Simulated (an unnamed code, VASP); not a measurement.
## NbB5 in VASP and in the unnamed code

INCAR

```
SYSTEM = NbB5
PREC = Accurate
ENCUT = 600
EDIFF = 1E-6
ISMEAR = 0
SIGMA = 0.1
LREAL = .False.
LASPH = .True.
NELM = 60
ALGO = Normal
ISIF = 3
LWAVE = .False.
LCHARG = .False.
GGA = PE
IBRION = 2
NSW = 90
EDIFFG = -0.04
```

The input KPOINTS:

```
regular mesh
0
Gamma
  6 6 6
  0 0 0
```

The input POSCAR:

```
NbB5
1.0
    4.3637688600      0.0000000000      0.0000000000
   -2.1818844300      3.7791346900      0.0000000000
    0.0000000000      0.0000000000      3.3145783800
Nb B
1 5
Direct
    0.0000000000      0.0000000000      0.0000000000
    0.0000000000      0.5000000000      0.5000000000
    0.3333333300      0.6666666700      0.0000000000
    0.6666666700      0.3333333300      0.0000000000
    0.5000000000      0.0000000000      0.5000000000
    0.5000000000      0.5000000000      0.5000000000
```

Input for the unnamed code:

```yaml
crystal:
  lattice:
    - [4.36376886, 0.0, 0.0]
    - [-2.18188443, 3.77913469, 0.0]
    - [0.0, 0.0, 3.31457838]
  atoms:
    - { symbol: Nb, position: [0.0, 0.0, 0.0] }
    - { symbol: B, position: [0.0, 0.5, 0.5] }
    - { symbol: B, position: [0.33333333, 0.66666667, 0.0] }
    - { symbol: B, position: [0.66666667, 0.33333333, 0.0] }
    - { symbol: B, position: [0.5, 0.0, 0.5] }
    - { symbol: B, position: [0.5, 0.5, 0.5] }
basis:
  ecutwfc: 420
kpoints:
  mp_grid: { grid: [6, 6, 6] }
hamiltonian:
  xc: pbe
scf:
  occupations: { method: gaussian, width: 0.1 }
  lower_state_search: "off"
output:
  forces: true
  stress: true
  eigenvalues: true
relax:
  adjacent_minimum: "off"
  f_tol: 0.04
  max_steps: 70
  cell: { stress_tol: 0.4 }
```

Change from the starting cell: species swapped into the SrCu5 type (P6/mmm, No. 191).

Alike in both runs: task relaxation of cell and atoms; functional PBE; k mesh 6 × 6 × 6; occupations gaussian, width 0.1 eV; no spin polarisation.

|  | VASP | unnamed code |
| --- | --- | --- |
| version | VASP 6.6.1 | unnamed code |
| potentials or method | VASP PAW PBE potentials, release 64 (Nb_sv, B) | scalar-relativistic, plane waves, PAW |
| plane-wave cutoff (eV) | 600 | 420 |
| valence electrons in the cell | 28 | 28 |

```tsv
	VASP	unnamed code	unnamed code less VASP
gap on the k mesh at the Fermi level, each at its own relaxed structure (eV)	none	none	-
relaxed volume (Å³/atom)	7.56	7.58	+0.013
relaxed cell length with the largest relative difference (Å)	4.221	4.224	+0.0035
energy change over the relaxation (meV/atom)	-262	-260	+1.8
```

A gap of «none» marks a metal or a gap that the smearing closes.

Caveats: the volume moved by over 15 %.

Cost of the runs:

|  | VASP | unnamed code |
| --- | --- | --- |
| wall time | not given | 14 s |
| run on | 1 core | 1 thread |
| processor | Intel Xeon 6975P-C (Granite Rapids) | Arm Neoverse V1 |
| launch command | `mpirun -np 1 vasp_std > vasp.out` | `dft run input.yaml --threads 1 --pin off --max-ram 2048MiB --backend cpu --events-out ev --progress --plain --runs-dir out` |

Each time is that of a single run on a host shared with other jobs, which can slow it. The unnamed code's time covers its whole relaxation, of 6 steps. The unnamed code was a development build. These times show the scale of the cost.
